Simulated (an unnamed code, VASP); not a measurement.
# One calculation of TaMoSeS3 (an interface model), two programs

```
S Ta Mo Se
1.0
     3.23560    0.00000    0.00000
    -1.61780    2.80211    0.00000
     0.00000    0.00000   24.52000
S Ta Mo Se
3 1 1 1
Direct
  0.66667 0.33333 0.31577
  0.66667 0.33333 0.44433
  0.00000 0.00000 0.55348
  0.33333 0.66667 0.38036
  0.33333 0.66667 0.61480
  0.00000 0.00000 0.68352
```

Alike in both runs: functional PBEsol; dispersion D4; k mesh 12 × 12 × 1; occupations gaussian, width 0.04 eV; no spin polarisation.

The unnamed code relaxed the structure, and its values are those at the end. VASP's run is a single point on that final structure, the one shown.

```csv
,VASP,unnamed code
version,VASP 6.6.1,unnamed code
potentials or method,"VASP PAW PBE potentials, release 64 (S, Ta_pv, Mo_sv, Se)","scalar-relativistic, plane waves, PAW"
plane-wave cutoff (eV),520,420
valence electrons in the cell,49,61
```

```csv
,VASP,unnamed code,unnamed code less VASP
gap on the k mesh at the Fermi level (eV),none,none,-
rms of the force components (eV/Å),0.016,0.000,-0.0154
```

A gap of «none» marks a metal or a gap that the smearing closes. The two sets of potentials don't hold the same shells in valence. The unnamed code warned: «pseudo_functional_mismatch».

Caveats: the PAW data sets were made with another functional, which shifts forces and pressure a little (VASP). The runs have no spin-orbit coupling, so splittings on Ta are missing.

How long it took:

- unnamed code: 23 s of wall time on 2 threads of an AMD EPYC 9R45 (Zen 5), started by `dft run input.yaml --threads 2 --pin off --max-ram 5120MiB --backend cpu --events-out ev --progress --plain --runs-dir out`.

Each time is that of a single run on a shared host, so it is rough. The unnamed code's time covers its whole relaxation, of 6 steps. The unnamed code was a development build.
